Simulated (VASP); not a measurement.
Consider the following.

```
VN
1.0
    0.00000     2.05210     2.05210
    2.05210     0.00000     2.05210
    2.05210     2.05210     0.00000
V N
1 1
Direct
  0.00000   0.00000   0.00000
  0.50000   0.50000   0.50000
```

All values below come from RPBE GGA, VASP's PBE PAW potentials (set 64) (plane waves; VASP). Numerical set-up: 520 eV cut-off, 15×15×15 Γ-centred mesh, first-order Methfessel-Paxton smearing of 0.10 eV, potentials V_sv N.

### Question
Give the stress tensor in GPa (positive for a compressed cell).

### Answer

```
9.58  0.00  0.00
0.00  9.58  0.00
0.00  0.00  9.58
```
The pressure is its mean diagonal, 9.58 GPa.

The compound is VN in the rock salt structure, which distorts at low temperature. This cell is one point of a volume scan, at 0.97 of the reference volume. The run is not spin-polarised, so no magnetic state was tried. VASP warned that the highest band is occupied, so more bands are needed.
